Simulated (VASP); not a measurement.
# AsRu (rocksalt type) (Fm-3m) in VASP: notebook

Runs on AsRu (rocksalt type). Level: PBEsol. Tasks: single point.

Program: VASP 6.6.1. These are calculated values, not measurements. Logs are shortened: lines on timing, memory, paths and dates and some standing lists are left out, and cuts for length are marked.

**1. The cell of the first run**

It takes space group Fm-3m (No. 225, cubic). Conventional cell: a = 3.780 Å, b = 3.780 Å, c = 3.780 Å, α = 90.00°, β = 90.00°, γ = 90.00°. Within 2.5 Å of Ru (site symmetry m-3m) lie 6 As at 1.89 Å. Within 2.5 Å of As (site symmetry m-3m) lie 6 Ru at 1.89 Å.

**2. Single point, PBEsol (6.75 Å³/atom)**

Input file POSCAR:

```
AsRu
1.0
    0.0000000000      1.8901352538      1.8901352538
    1.8901352538      0.0000000000      1.8901352538
    1.8901352538      1.8901352538      0.0000000000
Ru As
1 1
Direct
    0.0000000000      0.0000000000      0.0000000000
    0.5000000000      0.5000000000      0.5000000000
```

Input file INCAR.step1:

```
  PREC = Accurate
  ENCUT = 520
  EDIFF = 1E-6
  ISMEAR = -1
  SIGMA = 0.1
  LREAL = F
  LASPH = T
  NELM = 100
  ALGO = Normal
  ISIF = 2
  LWAVE = F
  LCHARG = T
  LMAXMIX = 4
  GGA = PS
  NBANDS = 16
```

Input file KPOINTS.step1:

```
Automatic mesh
0
Gamma
  14 14 14
```

Input file INCAR.step2:

```
  PREC = Accurate
  ENCUT = 520
  EDIFF = 1E-6
  ISMEAR = -5
  SIGMA = 0.1
  LREAL = F
  LASPH = T
  NELM = 100
  ALGO = Normal
  ISIF = 2
  LWAVE = F
  LCHARG = F
  LMAXMIX = 4
  GGA = PS
  LORBIT = 11
  NEDOS = 2001
  ICHARG = 11
```

Input file KPOINTS.step2:

```
Automatic mesh
0
Gamma
  21 21 21
```

Potentials or basis: VASP PAW PBE potentials, release 64 (Ru_pv, As).

Launch:

```sh
$ cat potpaw_PBE.64/Ru_pv/POTCAR potpaw_PBE.64/As/POTCAR > POTCAR
$ cp INCAR.step1 INCAR
$ cp KPOINTS.step1 KPOINTS
$ mpirun -np 1 vasp_std > vasp.out
$ cp INCAR.step2 INCAR
$ cp KPOINTS.step2 KPOINTS
$ mpirun -np 1 vasp_std > vasp.out
```

OUTCAR:

```text
PREC = Accurate
   ENCUT = 520
   EDIFF = 1E-6
   ISMEAR = -5
   LREAL = F
   LASPH = T
   NELM = 100
   ISIF = 2
   GGA = PS
   LORBIT = 11
   ICHARG = 11

 ion  position               nearest neighbor table
   1  0.000  0.000  0.000-   2 1.89   2 1.89   2 1.89   2 1.89   2 1.89   2 1.89
   2  0.500  0.500  0.500-   1 1.89   1 1.89   1 1.89   1 1.89   1 1.89   1 1.89

  LATTYP: Found a face centered cubic cell.
 ALAT       =     3.7802705076

  Lattice vectors:

 A1 = (   0.0000000000,   1.8901352538,   1.8901352538)
 A2 = (   1.8901352538,   0.0000000000,   1.8901352538)
 A3 = (   1.8901352538,   1.8901352538,   0.0000000000)

Analysis of symmetry for initial positions (statically):
=====================================================================
 Subroutine PRICEL returns:
 Original cell was already a primitive cell.

 Routine SETGRP: Setting up the symmetry group for a
 face centered cubic supercell.

 Subroutine GETGRP returns: Found 48 space group operations
 (whereof 48 operations were pure point group operations)
 out of a pool of 48 trial point group operations.

The static configuration has the point symmetry O_h .

Analysis of symmetry for dynamics (positions and initial velocities):
=====================================================================
 Subroutine PRICEL returns:
 Original cell was already a primitive cell.

 Routine SETGRP: Setting up the symmetry group for a
 face centered cubic supercell.

 Subroutine GETGRP returns: Found 48 space group operations
 (whereof 48 operations were pure point group operations)
 out of a pool of 48 trial point group operations.

The dynamic configuration has the point symmetry O_h .

 Subroutine INISYM returns: Found 48 space group operations
 (whereof 48 operations are pure point group operations),
 and found     1 'primitive' translations

----------------------------------------------------------------------------------------

                                     Primitive cell

  volume of cell :      13.5054

  direct lattice vectors                    reciprocal lattice vectors
     0.000000000  1.890135254  1.890135254    -0.264531334  0.264531334  0.264531334
     1.890135254  0.000000000  1.890135254     0.264531334 -0.264531334  0.264531334
     1.890135254  1.890135254  0.000000000     0.264531334  0.264531334 -0.264531334

  length of vectors
     2.673054911  2.673054911  2.673054911     0.458181711  0.458181711  0.458181711

  position of ions in fractional coordinates (direct lattice)
     0.000000000  0.000000000  0.000000000
     0.500000000  0.500000000  0.500000000

  ion indices of the primitive-cell ions
   primitive index   ion index
                 1           1
                 2           2

----------------------------------------------------------------------------------------

 KPOINTS: Automatic mesh

Automatic generation of k-mesh.
 Grid dimensions read from file:
 generate k-points for:   21   21   21

 Generating k-lattice:

  Cartesian coordinates                     Fractional coordinates (reciprocal lattice)
    -0.012596730  0.012596730  0.012596730     0.047619048  0.000000000  0.000000000
     0.012596730 -0.012596730  0.012596730     0.000000000  0.047619048  0.000000000
     0.012596730  0.012596730 -0.012596730     0.000000000  0.000000000  0.047619048

  Length of vectors
     0.021818177  0.021818177  0.021818177

  Shift w.r.t. Gamma in fractional coordinates (k-lattice)
     0.000000000  0.000000000  0.000000000

 TETIRR: Found   1276 inequivalent tetrahedra from    55566

 Subroutine IBZKPT returns following result:
 ===========================================

 Found    286 irreducible k-points:

 Following reciprocal coordinates:
            Coordinates               Weight
  0.000000  0.000000  0.000000      1.000000
  0.047619  0.000000  0.000000      8.000000
  0.095238  0.000000  0.000000      8.000000
  0.142857  0.000000  0.000000      8.000000
  0.190476  0.000000  0.000000      8.000000
  0.238095  0.000000  0.000000      8.000000
[... 16 lines left out ...]
 -0.428571  0.047619  0.000000     24.000000
 -0.380952  0.047619  0.000000     24.000000
 [... further k-points ...]
   k-points           NKPTS =    286   k-points in BZ     NKDIM =    286   number of bands    NBANDS=     13
   number of dos      NEDOS =   2001   number of ions     NIONS =      2
   total plane-waves  NPLWV =   8000
   dimension x,y,z NGX =    20 NGY =   20 NGZ =   20
   dimension x,y,z NGXF=    40 NGYF=   40 NGZF=   40
   ions per type =               1   1
   NGX,Y,Z   is equivalent  to a cutoff of  12.44, 12.44, 12.44 a.u.
   NGXF,Y,Z  is equivalent  to a cutoff of  24.88, 24.88, 24.88 a.u.
 SYSTEM =  unknown system
   PREC   = accura    normal or accurate (medium, high low for compatibility)
   ISTART =      0    job   : 0-new  1-cont  2-samecut
   ICHARG =     11    charge: 1-file 2-atom 10-const
   ISPIN  =      1    spin polarized calculation?
   LNONCOLLINEAR =      F non collinear calculations
   LSORBIT =      F    spin-orbit coupling
   LASPH  =      T    aspherical Exc in radial PAW
   ENCUT  =  520.0 eV  38.22 Ry    6.18 a.u.   4.97  4.97  4.97*2*pi/ulx,y,z
   NELM   =    100;   NELMIN=  2; NELMDL=  0     # of ELM steps
   EDIFF  = 0.1E-05   stopping-criterion for ELM
   LREAL  =      F    real-space projection
   EDIFFG = 0.1E-04   stopping-criterion for IOM
   NSW    =      0    number of steps for IOM
   IBRION =     -1    ionic relax: 0-MD 1-quasi-New 2-CG
   NFREE  =      0    steps in history (QN), initial steepest desc. (CG)
   ISIF   =      2    stress and relaxation
   ISYM   =      2    0-nonsym 1-usesym 2-fastsym
   POTIM  = 0.5000    time-step for ionic-motion
   TEBEG  =    0.0;   TEEND  =   0.0 temperature during run
   PSTRESS=    0.0 pullay stress
   NELECT =      19.0000    total number of electrons
   NUPDOWN=      -1.0000    fix difference up-down
   EMIN   =  10.00;   EMAX   =-10.00  energy-range for DOS
   EFERMI =   0.00;   METHOD = LEGACY
   ISMEAR =    -5;   SIGMA  =   0.10  broadening in eV -4-tet -1-fermi 0-gaus
   EFERMI_NEDOS =   21; number of points for ismear=-14 and -15
   IALGO  =     38    algorithm
   IMIX   =      4    mixing-type and parameters
     AMIX     =   0.40;   BMIX     =  1.00
     AMIX_MAG =   1.60;   BMIX_MAG =  1.00
  volume/ion in A,a.u.               =       6.75        45.57
  Fermi-wavevector in a.u.,A,eV,Ry     =   1.834382  3.466480 45.783032  3.364958
  Thomas-Fermi vector in A             =   2.888011
   LORBIT       =     11    0 simple, 1 ext, 2 COOP (PROOUT), +10 PAW based schemes
   GGA     = PS    functional components
   LHFCALC =     F    Hartree Fock is set to
   AEXX    =    0.0000 exact exchange contribution
   IVDW    =     0    specifies the selected vdW correction
   LEPSILON=     F    determine dielectric tensor
   LRPA    =     F    only Hartree local field effects (RPA)
 non-spin polarized calculation
 Fermi weights with tetrahedron method with Bloechl corrections
  energy-cutoff  :      520.00
  volume of cell :       13.51
 maximum number of plane-waves:       378

 number of electron      19.0000006 magnetization

 Free energy of the ion-electron system (eV)
  ---------------------------------------------------
  ext. energy  EPLUGINS =         0.00000000
  ---------------------------------------------------
  free energy    TOTEN  =        13.53472275 eV

  energy without entropy =       13.53472275  energy(sigma->0) =       13.53472275

 E-fermi :  28.9726     XC(G=0): -17.3288

 val. band max:       28.9764160036   @ k =  -0.4286   0.0952   0.0000
 cond. band min:      28.8906701596   @ k =  -0.3810   0.4762   0.1429
 fundamental gap:     -0.0857458440
 Fermi energy:        28.9725960915

 k-point     1 :       0.0000    0.0000    0.0000
  band No.  band energies     occupation
      1     -17.5985      2.00000
      2     -17.5985      2.00000
      3     -17.5985      2.00000
      4       5.3129      2.00000
      5      18.7143      2.00000
      6      18.7143      2.00000
      7      18.7143      2.00000
      8      21.2742      2.00000
      9      21.2742      2.00000
     10      29.7825      0.00000
     11      29.7825      0.00000
     12      29.7825      0.00000
     13      31.5992      0.00000

 k-point     2 :       0.0476    0.0000    0.0000
  band No.  band energies     occupation
      1     -17.6484      2.00000
      2     -17.5960      2.00000
      3     -17.5960      2.00000
      4       5.4329      2.00000
      5      18.5598      2.00000
      6      18.7429      2.00000
      7      18.7429      2.00000
      8      21.0731      2.00000
      9      21.0731      2.00000
     10      29.7202      0.00000
     11      30.1358      0.00000
     12      30.1358      0.00000
     13      31.8404      0.00000

 k-point     3 :       0.0952    0.0000    0.0000
  band No.  band energies     occupation
      1     -17.7916      2.00000
      2     -17.5885      2.00000
      3     -17.5885      2.00000
      4       5.7835      2.00000
      5      18.1386      2.00000
      6      18.7716      2.00000
      7      18.7716      2.00000
      8      20.6286      2.00000
      9      20.6286      2.00000
     10      29.5196      0.00000
     11      31.0913      0.00000
     12      31.0913      0.00000
     13      32.5527      0.00000
[... 305 lines left out ...]
 k-point    23 :      -0.4286    0.0476    0.0000
  band No.  band energies     occupation
      1     -19.5058      2.00000
      2     -17.5432      2.00000
      3     -17.4733      2.00000
      4      10.8187      2.00000
      5      14.2591      2.00000
      6      15.1639      2.00000
      7      15.6833      2.00000
      8      23.4378      2.00000
      9      23.8655      2.00000
     10      28.9611      1.15439
     11      31.7514      0.00000
     12      37.0346      0.00000
     13      37.6642      0.00000

 k-point    24 :      -0.3810    0.0476    0.0000
  band No.  band energies     occupation
      1     -19.3802      2.00000
      2     -17.5662      2.00000
      3     -17.4661      2.00000
      4      10.4387      2.00000
      5      14.5250      2.00000
      6      15.3793      2.00000
      7      15.8048      2.00000
      8      22.8435      2.00000
      9      23.5246      2.00000
     10      28.6230      2.00000
     11      33.0209      0.00000
     12      37.6343      0.00000
     13      38.7933      0.00000

 [... further k-points ...]
[... 5 lines left out ...]
  --------------------------------------------------------------------------------------
  -------------------------------------------------------------------------------------
  Total       92.1060245     92.1060245     92.1060245     -0.0000000      0.0000000     -0.0000000
  in kB    10926.7240948  10926.7240948  10926.7240948     -0.0000000      0.0000000     -0.0000000
  external PRESSURE =   10926.7240948 kB  Pullay stress =       0.0000000 kB

 VOLUME and BASIS-vectors are now :
 -----------------------------------------------------------------------------
  energy-cutoff  :      520.00
  volume of cell :       13.51
      direct lattice vectors                 reciprocal lattice vectors
     0.000000000  1.890135254  1.890135254    -0.264531334  0.264531334  0.264531334
     1.890135254  0.000000000  1.890135254     0.264531334 -0.264531334  0.264531334
     1.890135254  1.890135254  0.000000000     0.264531334  0.264531334 -0.264531334

 POSITION                                       TOTAL-FORCE (eV/Angst)
 -----------------------------------------------------------------------------------
      0.00000      0.00000      0.00000        -0.000000      0.000000      0.000000
      1.89014      1.89014      1.89014         0.000000     -0.000000     -0.000000
 -----------------------------------------------------------------------------------
    total drift:                               -0.000000     -0.000000     -0.000000

  FREE ENERGIE OF THE ION-ELECTRON SYSTEM (eV)
  ---------------------------------------------------
  free  energy   TOTEN  =        13.5347227520 eV

  energy  without entropy=       13.5347227520  energy(sigma->0) =       13.53472275

 total charge

# of ion       s       p       d       tot
------------------------------------------
    1        0.761   7.003   8.337  16.101
    2        1.406   2.531   0.738   4.675
--------------------------------------------------
tot          2.166   9.535   9.075  20.776
```

Wall time 29 s (1 thread of Intel Xeon Platinum 8488C (Sapphire Rapids), shared host); peak memory 0.17 GiB.

Caveat: the PAW data sets were made with another functional, which shifts forces and pressure a little; tetrahedron occupations give inexact forces and stress in metals.

**3. Single point, PBEsol (10.68 Å³/atom)**

This run uses another cell than the first one, of 10.68 Å³/atom.

Input file POSCAR:

```
AsRu
1.0
    0.0000000000      2.2021135107      2.2021135107
    2.2021135107      0.0000000000      2.2021135107
    2.2021135107      2.2021135107      0.0000000000
Ru As
1 1
Direct
    0.0000000000      0.0000000000      0.0000000000
    0.5000000000      0.5000000000      0.5000000000
```

Input file INCAR.step1:

```
SYSTEM = AsRu
  PREC = Accurate
  ENCUT = 520
  EDIFF = 1E-6
  ISMEAR = -1
  SIGMA = 0.1
  LREAL = .FALSE.
  LASPH = .TRUE.
  NELM = 100
  ALGO = Normal
  ISIF = 2
  LWAVE = .FALSE.
  LCHARG = .TRUE.
  LMAXMIX = 4
  GGA = PS
  NBANDS = 16
```

Input file KPOINTS.step1:

```
Automatic mesh
0
G
  14 14 14
  0 0 0
```

Input file INCAR.step2:

```
SYSTEM = AsRu
  PREC = Accurate
  ENCUT = 520
  EDIFF = 1E-6
  ISMEAR = -5
  SIGMA = 0.1
  LREAL = .FALSE.
  LASPH = .TRUE.
  NELM = 100
  ALGO = Normal
  ISIF = 2
  LWAVE = .FALSE.
  LCHARG = .FALSE.
  LMAXMIX = 4
  GGA = PS
  LORBIT = 10
  NEDOS = 1001
  ICHARG = 11
```

Input file KPOINTS.step2:

```
Automatic mesh
0
G
  21 21 21
  0 0 0
```

Potentials or basis: VASP PAW PBE potentials, release 64 (Ru_pv, As).

Launch:

```sh
$ cat potpaw_PBE.64/Ru_pv/POTCAR potpaw_PBE.64/As/POTCAR > POTCAR
$ cp INCAR.step1 INCAR
$ cp KPOINTS.step1 KPOINTS
$ mpirun -np 1 vasp_std > vasp.out
$ cp INCAR.step2 INCAR
$ cp KPOINTS.step2 KPOINTS
$ mpirun -np 1 vasp_std > vasp.out
```

Run time: 34 s. Hardware: 1 thread of Intel Xeon Platinum 8488C (Sapphire Rapids), shared host; peak memory 0.21 GiB.

The run converged. Its results:

* Valence electrons inside the program's atomic spheres: Ru 13.80; As 3.35

Levels at points of the mesh, in eV from the Fermi level:
```
           k point  band 5  band 6  band 7  band 8  band 9  band 10  band 11  band 12  band 13
(0.00, 0.00, 0.00)   -4.89   -4.89   -4.89   -4.02   -4.02     0.94     0.94     0.94     7.63
```

Caveat: the PAW data sets were made with another functional, which shifts forces and pressure a little; tetrahedron occupations give inexact forces and stress in metals.

**4. Single point, PBEsol (10.68 Å³/atom)**

This run uses another cell than the first one, of 10.68 Å³/atom.

POSCAR is that of step 3.

Input file INCAR.step1:

```
PREC = Accurate
ENCUT = 520
EDIFF = 1E-7
ISMEAR = -1
SIGMA = 0.1
LREAL = False
LASPH = True
NELM = 60
ALGO = Normal
ISIF = 2
LWAVE = False
LCHARG = True
LMAXMIX = 4
GGA = PS
NBANDS = 16
```

Input file KPOINTS.step1:

```
Automatic mesh
0
Gamma
  14 14 14
```

Input file INCAR.step2:

```
PREC = Accurate
ENCUT = 520
EDIFF = 1E-7
ISMEAR = -5
SIGMA = 0.1
LREAL = False
LASPH = True
NELM = 60
ALGO = Normal
ISIF = 2
LWAVE = False
LCHARG = False
LMAXMIX = 4
GGA = PS
LORBIT = 11
NBANDS = 16
NEDOS = 2001
ICHARG = 11
```

Input file KPOINTS.step2:

```
Automatic mesh
0
Gamma
  21 21 21
```

Launch:

```sh
$ cat potpaw_PBE.64/Ru_pv/POTCAR potpaw_PBE.64/As/POTCAR > POTCAR
$ cp INCAR.step1 INCAR
$ cp KPOINTS.step1 KPOINTS
$ mpirun -np 1 vasp_std > vasp.out
$ cp INCAR.step2 INCAR
$ cp KPOINTS.step2 KPOINTS
$ mpirun -np 1 vasp_std > vasp.out
```

Wall time 52 s (1 thread of AMD EPYC 9R14 (Zen 4), shared host); peak memory 0.19 GiB.

It converged, with:

* Valence electrons inside the program's atomic spheres: Ru 13.80; As 3.35

Levels at points of the mesh, in eV from the Fermi level:
```csv
k point,band 6,band 7,band 8,band 9,band 10,band 11,band 12,band 13
"(0.00, 0.00, 0.00)",-4.89,-4.89,-4.02,-4.02,0.94,0.94,0.94,7.63
```

Caveat: the PAW data sets were made with another functional, which shifts forces and pressure a little; tetrahedron occupations give inexact forces and stress in metals.

**5. Single point, PBEsol (12.25 Å³/atom)**

This run uses another cell than the first one, of 12.25 Å³/atom.

Input file POSCAR:

```
AsRu
1.0
    0.0000000000      2.3051627770      2.3051627770
    2.3051627770      0.0000000000      2.3051627770
    2.3051627770      2.3051627770      0.0000000000
Ru As
1 1
Direct
    0.0000000000      0.0000000000      0.0000000000
    0.5000000000      0.5000000000      0.5000000000
```

Input file INCAR.step1:

```
PREC = Accurate ; ENCUT = 520
EDIFF = 1E-6 ; ISMEAR = -1
SIGMA = 0.1 ; LREAL = False
LASPH = True ; NELM = 100
ALGO = Normal ; ISIF = 2
LWAVE = False ; LCHARG = True
LMAXMIX = 4 ; GGA = PS
NBANDS = 16
```

Input file KPOINTS.step1:

```
regular mesh
0
Gamma
  14 14 14
```

Input file INCAR.step2:

```
PREC = Accurate ; ENCUT = 520
EDIFF = 1E-6 ; ISMEAR = -5
SIGMA = 0.1 ; LREAL = False
LASPH = True ; NELM = 100
ALGO = Normal ; ISIF = 2
LWAVE = False ; LCHARG = False
LMAXMIX = 4 ; GGA = PS
LORBIT = 11 ; NEDOS = 2001
ICHARG = 11
```

Input file KPOINTS.step2:

```
regular mesh
0
Gamma
  21 21 21
```

Launch:

```sh
$ cat potpaw_PBE.64/Ru_pv/POTCAR potpaw_PBE.64/As/POTCAR > POTCAR
$ cp INCAR.step1 INCAR
$ cp KPOINTS.step1 KPOINTS
$ mpirun -np 1 vasp_std > vasp.out
$ cp INCAR.step2 INCAR
$ cp KPOINTS.step2 KPOINTS
$ mpirun -np 1 vasp_std > vasp.out
```

It took 46 s on 1 thread of AMD EPYC 9R14 (Zen 4), shared host; peak memory 0.19 GiB.

Results (log left out):

```
Valence electrons inside the program's atomic spheres : Ru 13.34; As 3.11
```

Levels at points of the mesh, in eV from the Fermi level:
| k point | band 7 | band 8 | band 9 | band 10 | band 11 | band 12 |
| --- | --- | --- | --- | --- | --- | --- |
| (0.00, 0.00, 0.00) | -3.85 | -3.26 | -3.26 | 0.88 | 0.88 | 0.88 |

Caveat: the PAW data sets were made with another functional, which shifts forces and pressure a little; tetrahedron occupations give inexact forces and stress in metals.

**6. Single point, PBEsol (15.70 Å³/atom)**

This run uses another cell than the first one, of 15.70 Å³/atom.

Input file POSCAR:

```
AsRu
1.0
    0.0000000000      2.5042060699      2.5042060699
    2.5042060699      0.0000000000      2.5042060699
    2.5042060699      2.5042060699      0.0000000000
Ru As
1 1
Direct
    0.0000000000      0.0000000000      0.0000000000
    0.5000000000      0.5000000000      0.5000000000
```

Input file INCAR.step1:

```
PREC = Accurate ; ENCUT = 520
EDIFF = 1E-6 ; ISMEAR = -1
SIGMA = 0.1 ; LREAL = F
LASPH = T ; NELM = 100
ALGO = Normal ; ISIF = 2
LWAVE = F ; LCHARG = T
LMAXMIX = 4 ; GGA = PS
NBANDS = 16
```

KPOINTS.step1 is that of step 5.

Input file INCAR.step2:

```
PREC = Accurate ; ENCUT = 520
EDIFF = 1E-6 ; ISMEAR = -5
SIGMA = 0.1 ; LREAL = F
LASPH = T ; NELM = 100
ALGO = Normal ; ISIF = 2
LWAVE = F ; LCHARG = F
LMAXMIX = 4 ; GGA = PS
LORBIT = 11 ; NEDOS = 2001
ICHARG = 11
```

KPOINTS.step2 is that of step 5.

Potentials or basis: VASP PAW PBE potentials, release 64 (Ru_pv, As).

Launch:

```sh
$ cat potpaw_PBE.64/Ru_pv/POTCAR potpaw_PBE.64/As/POTCAR > POTCAR
$ cp INCAR.step1 INCAR
$ cp KPOINTS.step1 KPOINTS
$ mpirun -np 1 vasp_std > vasp.out
$ cp INCAR.step2 INCAR
$ cp KPOINTS.step2 KPOINTS
$ mpirun -np 1 vasp_std > vasp.out
```

It took 71 s on 1 thread of AMD EPYC 9R14 (Zen 4), shared host; peak memory 0.23 GiB.

The run converged. Its results:

```yaml
Valence_electrons_inside_the_program's_atomic_spheres: Ru 12.76; As 2.80
```

Levels at points of the mesh, in eV from the Fermi level:
```tsv
k point	band 7	band 8	band 9	band 10	band 11	band 12
(0.00, 0.00, 0.00)	-2.45	-2.20	-2.20	0.75	0.75	0.75
```

Caveat: the PAW data sets were made with another functional, which shifts forces and pressure a little; tetrahedron occupations give inexact forces and stress in metals.
